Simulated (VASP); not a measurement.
Calculation: PBEsol GGA, VASP's PBE PAW potentials (set 64) (plane waves; VASP 6.6.1).

VASP input:

**INCAR**
```
! general
SYSTEM  = Cu3Au
PREC    = Accurate
ENCUT   = 400
LREAL   = .FALSE.
LASPH   = .TRUE.
ICHARG  = 11

! electronic loop
EDIFF   = 1E-7
NELM    = 100
ALGO    = Normal
LMAXMIX = 6

! smearing
ISMEAR  = 0
SIGMA   = 0.05

! functional
GGA     = PS

! output
LWAVE   = .FALSE.
LCHARG  = .FALSE.
LORBIT  = 11
```

**KPOINTS**
```
k-points along high-symmetry lines
15
Line-mode
Reciprocal
  0.000000   0.000000   0.000000 ! GAMMA
  0.000000   0.500000   0.000000 ! X

  0.000000   0.500000   0.000000 ! X
  0.500000   0.500000   0.000000 ! M

  0.500000   0.500000   0.000000 ! M
  0.000000   0.000000   0.000000 ! GAMMA

  0.000000   0.000000   0.000000 ! GAMMA
  0.500000   0.500000   0.500000 ! R

  0.500000   0.500000   0.500000 ! R
  0.000000   0.500000   0.000000 ! X

  0.500000   0.500000   0.500000 ! R
  0.500000   0.500000   0.000000 ! M
```

**POSCAR**
```
Cu3Au
3.7137840
  0.9999999734   0.0000000000   0.0000000000
  0.0000000000   0.9999999734   0.0000000000
  0.0000000000   0.0000000000   0.9999999734
Cu Au
3 1
Cart
  0.0000000000   0.4999999867   0.4999999867
  0.4999999867   0.0000000000   0.4999999867
  0.4999999867   0.4999999867   0.0000000000
  0.0000000000   0.0000000000   0.0000000000
```

POTCAR, in this order: Cu Au (PBE.64 set). Program: vasp_std. Read from the step before: CHGCAR.

Output

### OSZICAR
```
       N       E                     dE             d eps       ncg     rms          rms(c)
DAV:   1     0.323527336665E+03    0.32353E+03   -0.17731E+04  4848   0.232E+03
DAV:   2     0.130639735646E+02   -0.31046E+03   -0.30118E+03  4720   0.409E+02
DAV:   3    -0.144563409865E+02   -0.27520E+02   -0.26529E+02  5434   0.162E+02
DAV:   4    -0.151424346640E+02   -0.68609E+00   -0.68307E+00  5790   0.279E+01
DAV:   5    -0.151568407938E+02   -0.14406E-01   -0.14402E-01  6480   0.305E+00
DAV:   6    -0.151572399202E+02   -0.39913E-03   -0.39911E-03  6676   0.466E-01
DAV:   7    -0.151572459003E+02   -0.59801E-05   -0.59802E-05  6558   0.604E-02
DAV:   8    -0.151572460070E+02   -0.10672E-06   -0.10633E-06  4866   0.784E-03
DAV:   9    -0.151572460115E+02   -0.45529E-08   -0.52588E-08  2940   0.160E-03
   1 F= -.15157246E+02 E0= -.15155484E+02  d E =-.352369E-02
```

File OUTCAR:
```
 val. band max:        8.0374083359   @ k =   0.5000   0.5000   0.1786

 cond. band min:       8.0496657088   @ k =   0.5000   0.5000   0.1429



 k-point     1 :       0.0000    0.0000    0.0000
  band No.  band energies     occupation
      1      -1.4612      2.00000
      2       1.8545      2.00000
      3       1.8545      2.00000
      4       2.7155      2.00000
      5       2.7155      2.00000
      6       2.7155      2.00000
      7       3.7486      2.00000
      8       5.2600      2.00000
      9       5.2600      2.00000
     10       5.2600      2.00000
     11       6.1625      2.00000
     12       6.1625      2.00000
     13       6.7730      2.00000
     14       6.8202      2.00000
     15       6.8202      2.00000
     16       6.9217      2.00000
     17       6.9217      2.00000
     18       6.9217      2.00000
     19       7.0770      2.00000
     20       7.0770      2.00000
     21       7.0770      2.00000
     22       9.6474      0.00000
     23       9.6474      0.00000
     24       9.6474      0.00000
     25      14.6027      0.00000
     26      16.2173      0.00000

 k-point     2 :       0.0000    0.0357    0.0000
  band No.  band energies     occupation
      1      -1.4454      2.00000
      2       1.8606      2.00000
      3       1.8625      2.00000
      4       2.7189      2.00000
      5       2.7195      2.00000
      6       2.7195      2.00000
      7       3.7525      2.00000
      8       5.2555      2.00000
      9       5.2632      2.00000
     10       5.2632      2.00000
     11       6.1571      2.00000
     12       6.1644      2.00000
     13       6.7688      2.00000
     14       6.8130      2.00000
     15       6.8157      2.00000
     16       6.9033      2.00000
     17       6.9033      2.00000
     18       6.9217      2.00000
     19       7.0479      2.00000
     20       7.0479      2.00000
     21       7.0770      2.00000
     22       9.5480      0.00000
     23       9.7022      0.00000
...
```

The density is held fixed in this step, so its total energy and stress have no physical meaning. Unless said otherwise, spin-orbit coupling is left out, though it shifts the bands of the heavy elements here.

The compound is Cu3Au in the L1_2 structure. It was relaxed first.
